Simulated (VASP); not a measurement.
```cif
data_ta4c3
_symmetry_space_group_name_H-M 'P 1'
_symmetry_Int_Tables_number 1
_cell_length_a 3.1300
_cell_length_b 3.1300
_cell_length_c 25.7717
_cell_angle_alpha 90.000
_cell_angle_beta 90.000
_cell_angle_gamma 120.000
_cell_volume 218.66
loop_
_atom_site_label
_atom_site_type_symbol
_atom_site_fract_x
_atom_site_fract_y
_atom_site_fract_z
_atom_site_occupancy
Ta1 Ta 0.66667 0.33333 0.35318 1
Ta2 Ta 0.33333 0.66667 0.44869 1
Ta3 Ta 0.00000 0.00000 0.55131 1
Ta4 Ta 0.66667 0.33333 0.64682 1
C5 C 0.00000 0.00000 0.39840 1
C6 C 0.66667 0.33333 0.50000 1
C7 C 0.33333 0.66667 0.60160 1
_calc_subject 'A slab model of TaC(111), strained'
_calc_method 'PBE with D3(BJ); plane waves and PAW (Ta, C) (and 1 further level or step)'
_calc_program 'VASP 6.6.1'
_calc_settings_of_one_run 'PAW datasets (Ta, C), PAW release PBE 64, 12×12×1 k-mesh, ENCUT 400 eV, ISMEAR -1, SIGMA 0.1 eV'
_calc_notes 'Values taken over the cell’s volume include its vacuum. Spin-orbit coupling is left out, which matters for the heavy elements here. The cell in the plane was kept as given and was not relaxed here.'
_calc_work_function_of_the_clean_slab '4.71 eV'
_calc_polarisability_per_area_of_the_slab_or_monolayer '0.927 Å'
```

Wall times in the study that this comes from, which may hold more runs than are used here (VASP, PBE+D3(BJ), Ta4C3, 7 atoms, k-mesh 12×12×1, cutoff 400 eV), all on 2 MPI ranks of AMD EPYC 9R14 (Zen 4), shared host:

| run | runs | wall time |
| --- | --- | --- |
| relaxation of atoms | 1 | 75 s |
| SCF, bands and DOS | 1 | 54 s |
| SCF | 2 | 29 to 30 s each |

[Lines on the potential files, build, host, timing and source positions are cut from VASP's logs without a mark.]

[Logs are printed without paths, hosts, clocks, repeated set-up lines and the standing remarks that a program may print on its own settings, such as how far it seeks lower states.]

[Hosts, paths, dates, database ids (printed as entryN), source tags and the programs' standing remarks are cut or masked in the printed files.]

[Runs that stopped without an error message from VASP are left out.]

[In band tables of VASP the shares of atoms and orbitals are scaled to a sum of 1 inside the atoms' spheres.]
